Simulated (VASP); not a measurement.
Output of a VASP run:

File OSZICAR:
```
       N       E                     dE             d eps       ncg     rms          rms(c)
DAV:   1     0.258775495375E+03    0.25878E+03   -0.16159E+04  5272   0.214E+03
DAV:   2     0.106587131540E+02   -0.24812E+03   -0.23192E+03  5440   0.402E+02
DAV:   3    -0.186059035160E+02   -0.29265E+02   -0.28252E+02  5804   0.163E+02
DAV:   4    -0.193971444520E+02   -0.79124E+00   -0.78771E+00  5796   0.278E+01
DAV:   5    -0.194153211847E+02   -0.18177E-01   -0.18169E-01  6144   0.414E+00    0.220E+01
DAV:   6    -0.185992662409E+02    0.81605E+00   -0.38109E+01  8208   0.133E+02    0.239E+01
DAV:   7    -0.201280572922E+02   -0.15288E+01   -0.59078E+00  6756   0.485E+01    0.130E+01
DAV:   8    -0.202704208093E+02   -0.14236E+00   -0.19933E+00  7612   0.324E+01    0.947E+00
DAV:   9    -0.204861756999E+02   -0.21575E+00   -0.40007E-01  7652   0.217E+01    0.215E+00
DAV:  10    -0.204721511255E+02    0.14025E-01   -0.22636E-01  8008   0.928E+00    0.565E-01
DAV:  11    -0.204772897507E+02   -0.51386E-02   -0.53551E-02  5360   0.227E+00    0.187E-01
DAV:  12    -0.204781366956E+02   -0.84694E-03   -0.12697E-03  9408   0.761E-01    0.113E-01
DAV:  13    -0.204784521939E+02   -0.31550E-03   -0.97402E-04  7392   0.976E-01    0.103E-01
DAV:  14    -0.204784698591E+02   -0.17665E-04   -0.29361E-04  7828   0.419E-01    0.340E-02
DAV:  15    -0.204784742297E+02   -0.43706E-05   -0.81548E-05  6732   0.125E-01    0.111E-02
DAV:  16    -0.204784770688E+02   -0.28391E-05   -0.38304E-06  5392   0.448E-02    0.570E-03
DAV:  17    -0.204784789630E+02   -0.18942E-05   -0.29073E-06  4568   0.421E-02    0.511E-03
DAV:  18    -0.204784792416E+02   -0.27854E-06   -0.12190E-06  3652   0.146E-02
   1 F= -.20478479E+02 E0= -.20478479E+02  d E =-.204785E+02  mag=     0.0000
       N       E                     dE             d eps       ncg     rms          rms(c)
DAV:   1    -0.204810060546E+02   -0.25271E-02   -0.55329E-02  5392   0.402E+00    0.382E-01
DAV:   2    -0.204787791865E+02    0.22269E-02   -0.92753E-03  5408   0.213E+00    0.310E-01
DAV:   3    -0.204786358671E+02    0.14332E-03   -0.48310E-04  6200   0.250E-01    0.155E-01
DAV:   4    -0.204785789927E+02    0.56874E-04   -0.66837E-05  6760   0.118E-01    0.755E-02
DAV:   5    -0.204785520542E+02    0.26938E-04   -0.12076E-05  8180   0.867E-02    0.227E-02
DAV:   6    -0.204785509979E+02    0.10563E-05   -0.14543E-05  6376   0.826E-02    0.861E-03
DAV:   7    -0.204785513650E+02   -0.36702E-06   -0.25703E-06  3984   0.179E-02
   2 F= -.20478551E+02 E0= -.20478551E+02  d E =-.721234E-04  mag=    -0.0000
```

**OUTCAR**
```
------------------------ aborting loop because EDIFF is reached ----------------------------------------
  FORCE on cell =-STRESS in cart. coord.  units (eV):
  Direction    XX          YY          ZZ          XY          YZ          ZX
  --------------------------------------------------------------------------------------
  Total       -0.0352817     -0.0352817     -0.0352817     -0.0064421     -0.0064421     -0.0064421
  in kB       -1.5431171     -1.5431171     -1.5431171     -0.2817563     -0.2817563     -0.2817563
  external PRESSURE =      -1.5431171 kB  Pullay stress =       0.0000000 kB
  volume of cell :       36.63
      direct lattice vectors                 reciprocal lattice vectors
     4.183533085  2.090925405  2.090925405     0.358428521 -0.119444140 -0.119444140
     2.090925405  4.183533085  2.090925405    -0.119444140  0.358428521 -0.119444140
     2.090925405  2.090925405  4.183533085    -0.119444140 -0.119444140  0.358428521
 POSITION                                       TOTAL-FORCE (eV/Angst)
 -----------------------------------------------------------------------------------
      2.09093      2.09093      4.18353         0.000000      0.000000     -0.000000
      4.18269      4.18269      4.18269         0.000000      0.000000      0.000000
      2.09135      2.09135      2.09135        -0.000000     -0.000000      0.000000
      6.27404      6.27404      6.27404         0.000000     -0.000000     -0.000000
 -----------------------------------------------------------------------------------
    total drift:                                0.000000     -0.000000     -0.000000
  FREE ENERGIE OF THE ION-ELECTRON SYSTEM (eV)
  ---------------------------------------------------
  free  energy   TOTEN  =       -20.4785513650 eV

  energy  without entropy=      -20.4785513650  energy(sigma->0) =      -20.47855136

 total charge

# of ion       s       p       d       tot
------------------------------------------
    1        0.340   0.418   8.239   8.997
    2        0.340   0.418   8.239   8.997
    3        1.550   3.471   0.000   5.021
    4        1.550   3.471   0.000   5.021
--------------------------------------------------
tot          3.780   7.778  16.478  28.036

 magnetization (x)

# of ion       s       p       d       tot
------------------------------------------
    1       -0.002  -0.005   1.755   1.749
    2        0.002   0.005  -1.755  -1.749
    3        0.000   0.000   0.000   0.000
    4        0.000   0.000   0.000   0.000
--------------------------------------------------
tot          0.000   0.000   0.000   0.000

 reached required accuracy - stopping structural energy minimisation
```
(Selected blocks of OUTCAR.)

### POSCAR
```
NiO
1
    4.1800000000     2.0900000000     2.0900000000
    2.0900000000     4.1800000000     2.0900000000
    2.0900000000     2.0900000000     4.1800000000
Ni O
2 2
Direct
  0.0000000000   0.0000000000   0.0000000000
  0.5000000000   0.5000000000   0.5000000000
  0.2500000000   0.2500000000   0.2500000000
  0.7500000000   0.7500000000   0.7500000000
```

**Question.** Reconstruct the remaining input files.

**Answer.** One answer among several that fit: the input of the run itself, PBE GGA + U (Dudarev), plane waves, VASP's PBE PAW potentials (set 64).

File KPOINTS:
```
Automatic mesh
0
gamma
8 8 8
0 0 0
```

### INCAR
```
LDAUJ  =  0 0
EDIFF  =  1E-6
NELM  =  100   ! most electronic steps
LASPH  =  .TRUE.
LREAL  =  .FALSE.
SIGMA  =  0.05
LCHARG  =  .FALSE.
MAGMOM  =  2.0 -2.0 0.0 0.0
ALGO  =  Normal
LMAXMIX  =  4
ISMEAR  =  0   ! Gaussian
NSW  =  60   ! most ionic steps
PREC  =  Accurate
GGA  =  PE
ENCUT  =  520   ! plane-wave cut-off (eV)
LDAUL  =  2 -1
LWAVE  =  .FALSE.
LORBIT  =  10
LDAUTYPE  =  2   ! Dudarev
LDAUU  =  6.2 0
ISIF  =  3
ISPIN  =  2   ! spin-polarised
EDIFFG  =  -0.02
SYSTEM  =  NiO
IBRION  =  2   ! conjugate gradients
LDAU  =  .TRUE.
LDAUPRINT  =  1
```

POTCAR, in this order: Ni O (PBE.64 set). Program: vasp_std.

The compound is NiO in the rock salt, AFM-II order structure. This run relaxes it. Symmetry was kept, so distortions that lower it aren't found. The start is the result of an earlier pass.
